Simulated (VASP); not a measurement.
Calculation: PBEsol GGA, VASP's PBE PAW potentials (set 64) (plane waves; VASP).

Gaps are without spin-orbit coupling.

```yaml
volume_per_atom: 13.63 Å³/atom
band gap (over mesh and band path): 1.08 eV
smallest direct gap (over mesh and band path): 3.24 eV
```

### Question
Which relaxed crystal gives these values?
(A) SnGeSe2, Pmc2_1 (26)
(B) MoSe2, R3m (160)
(C) BAs, F-43m (216)
(D) ZnCdS2, P-4m2 (115)

### Answer
C, BAs, F-43m (216)
